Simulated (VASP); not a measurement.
```
MnAs
1.0
    1.90724    -3.14069     0.00000
    1.90724     3.14069     0.00000
    0.00000     0.00000     5.75739
Mn As
2 2
Direct
  0.00000   0.00000   0.50000
  0.00000   0.00000   0.00000
  0.33333   0.66667   0.25000
  0.69326   0.35993   0.75000
```
Starting moments (μB, in the order of the record's atoms Mn Mn As As): 3.6 3.6 0.0 0.0.

Level of theory: PBE GGA, VASP's PBE PAW potentials (set 64) (plane waves; VASP 6.6.1). Run with 400 eV cut-off, 8×8×4 Monkhorst-Pack mesh, first-order Methfessel-Paxton smearing of 0.10 eV, potentials Mn_pv As.

Gaps are read on the run's mesh, which can miss a band edge. The moments were started parallel, and other spin orders were not tried in this run.

Task: What does the run give for the cell moment, energy per atom (σ→0), pressure, largest force, band gap (on the k-mesh) with the smallest direct gap where there is one?

Result: 
The band gap (on the k-mesh) is none (metal, semimetal or under 0.01 eV) and the cell moment comes out as 6.48 μB. The energy per atom (σ→0) is -7.036 eV/atom, the pressure is -4.01 GPa and the largest force is 0.596 eV/Å.

Task: Give the moment on each site (PAW-sphere projection).

Result: 
| site | moment (μB) |
|---|---|
| Mn1 | 3.29 |
| Mn2 | 3.29 |
| As3 | -0.12 |
| As4 | -0.12 |

The absolute energy has meaning only against runs of the same code, potentials and settings.

The compound is MnAs in the NiAs type structure. The cell was not relaxed at this level, atoms are displaced from their ideal sites. The run is one of a series of settings (KPOINTS 8×8×4 Monkhorst-Pack mesh against the base run), some of them coarse on purpose.
